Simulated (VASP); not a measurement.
Method: PBE GGA, VASP's PBE PAW potentials (set 64) (plane waves; VASP).

VASP input:

### INCAR
```
# general
SYSTEM  = YN
PREC    = Accurate
ENCUT   = 520
LREAL   = .FALSE.
LASPH   = .TRUE.

# electronic loop
EDIFF   = 1E-6
NELM    = 100
ALGO    = Normal
LMAXMIX = 4

# smearing
ISMEAR  = 0
SIGMA   = 0.05

# functional
GGA     = PE

# ions
ISIF    = 2

# output
LWAVE   = .FALSE.
LCHARG  = .FALSE.
```

File POSCAR:
```
YN
1
    0.0000000000     2.4075060000     2.4799110000
    2.5015070000     0.0000000000     2.4799110000
    2.5015070000     2.4075060000     0.0000000000
Y N
1 1
Direct
  0.0000000000   0.0000000000   0.0000000000
  0.4947220000   0.5052780000   0.5052780000
```

### KPOINTS
```
Automatic
0
Gamma
8 8 8
0 0 0
```

POTCAR, in this order: Y_sv N (PBE.64 set). Program: vasp_std.

Task: What does the run give for the energy per atom (σ→0), pressure?

Result: 
```json
{
 "energy per atom (σ→0)": "-9.104 eV/atom",
 "pressure": "-15.4 kbar"
}
```

### OSZICAR
```
...
DAV:   7    -0.182316452562E+02    0.17157E+00   -0.13932E+00  2920   0.894E+00    0.235E+01
DAV:   8    -0.182210637634E+02    0.10581E-01   -0.29736E-01  2648   0.514E+00    0.861E+00
DAV:   9    -0.182080046655E+02    0.13059E-01   -0.50759E-02  2848   0.190E+00    0.688E-01
DAV:  10    -0.182081517736E+02   -0.14711E-03   -0.80198E-04  2844   0.282E-01    0.604E-01
DAV:  11    -0.182083667348E+02   -0.21496E-03   -0.84968E-04  2684   0.322E-01    0.872E-02
DAV:  12    -0.182083598624E+02    0.68725E-05   -0.89807E-05  2756   0.859E-02    0.126E-01
DAV:  13    -0.182083590731E+02    0.78924E-06   -0.43089E-06  2832   0.204E-02
   1 F= -.18208359E+02 E0= -.18208339E+02  d E =-.403127E-04
```

The compound is YN in a distorted rock salt structure: the cubic cell is strained to an orthorhombic one (Fmm2) and the atoms are displaced from their ideal sites. Neither was relaxed, so the energy and pressure aren't those of ideal rock salt YN.
